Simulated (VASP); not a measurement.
Output of a VASP run:

### OSZICAR
```
       N       E                     dE             d eps       ncg     rms          rms(c)
DAV:   1     0.268029607997E+03    0.26803E+03   -0.15001E+04   920   0.215E+03
DAV:   2     0.748247072728E+01   -0.26055E+03   -0.25332E+03   920   0.384E+02
DAV:   3    -0.222147308223E+02   -0.29697E+02   -0.28935E+02  1369   0.160E+02
DAV:   4    -0.230643025793E+02   -0.84957E+00   -0.84765E+00  1249   0.308E+01
DAV:   5    -0.230732623194E+02   -0.89597E-02   -0.89571E-02  1375   0.291E+00    0.158E+01
DAV:   6    -0.204982791079E+02    0.25750E+01   -0.50592E+01  1248   0.154E+02    0.974E+00
DAV:   7    -0.183278036784E+02    0.21705E+01   -0.10845E+01  1091   0.833E+01    0.281E+00
DAV:   8    -0.183572189690E+02   -0.29415E-01   -0.80998E-01  1238   0.707E+00    0.156E+00
DAV:   9    -0.183298383480E+02    0.27381E-01   -0.38151E-02  1311   0.305E+00    0.316E-01
DAV:  10    -0.183288330200E+02    0.10053E-02   -0.12979E-02  1269   0.189E+00    0.145E-01
DAV:  11    -0.183285678264E+02    0.26519E-03   -0.30865E-03  1476   0.851E-01    0.637E-02
DAV:  12    -0.183284894862E+02    0.78340E-04   -0.79133E-04  1548   0.284E-01    0.224E-02
DAV:  13    -0.183284812554E+02    0.82309E-05   -0.63131E-05  1321   0.103E-01    0.753E-03
DAV:  14    -0.183284817898E+02   -0.53445E-06   -0.60267E-06  1062   0.192E-02
   1 F= -.18328482E+02 E0= -.18327818E+02  d E =-.132698E-02
```

OUTCAR:
```
------------------------ aborting loop because EDIFF is reached ----------------------------------------
  FORCE on cell =-STRESS in cart. coord.  units (eV):
  Direction    XX          YY          ZZ          XY          YZ          ZX
  --------------------------------------------------------------------------------------
  Total        1.8913057      1.8913057      1.8913057     -0.0000000      0.0000000     -0.0000000
  in kB       57.0339816     57.0339816     57.0339816     -0.0000000      0.0000000     -0.0000000
  external PRESSURE =      57.0339816 kB  Pullay stress =       0.0000000 kB
  volume of cell :       53.13
      direct lattice vectors                 reciprocal lattice vectors
     3.759351000  0.000000000  0.000000000     0.266003361  0.000000000  0.000000000
     0.000000000  3.759351000  0.000000000     0.000000000  0.266003361  0.000000000
     0.000000000  0.000000000  3.759351000     0.000000000  0.000000000  0.266003361
  FREE ENERGIE OF THE ION-ELECTRON SYSTEM (eV)
  ---------------------------------------------------
  free  energy   TOTEN  =       -18.3284817898 eV

  energy  without entropy=      -18.3271548138  energy(sigma->0) =      -18.32781830
```
(Selected blocks of OUTCAR.)

### POSCAR
```
Cu3N
1
    3.7593510000     0.0000000000     0.0000000000
    0.0000000000     3.7593510000     0.0000000000
    0.0000000000     0.0000000000     3.7593510000
Cu N
3 1
Direct
  0.0000000000   0.0000000000   0.5000000000
  0.5000000000   0.0000000000   0.0000000000
  0.0000000000   0.5000000000   0.0000000000
  0.0000000000   0.0000000000   0.0000000000
```

Question: Write an INCAR and KPOINTS that could have produced this output.

Answer: Several could match; the one computed here: the input of the run itself, PBE GGA, plane waves, VASP's PBE PAW potentials (set 64).

### INCAR
```
ALGO = Normal
EDIFF = 1E-6
ENCUT = 400
GGA = PE
ISIF = 2
ISMEAR = 0
LASPH = .TRUE.
LCHARG = .FALSE.
LMAXMIX = 4
LREAL = .FALSE.
LWAVE = .FALSE.
NELM = 100
PREC = Accurate
SIGMA = 0.272
SYSTEM = Cu3N
```

### KPOINTS
```
Automatic
0
gamma
7 7 7
0 0 0
```

POTCAR, in this order: Cu N (PBE.64 set). Program: vasp_std.

At this cut-off the stress carries a Pulay error, which pulls relaxed volumes low.

The structure comes from a computed database's Cu3N entry; how it stands against other phases isn't given here. The cell was not relaxed at this level, and its volume differs by -5.9 % from the start's.
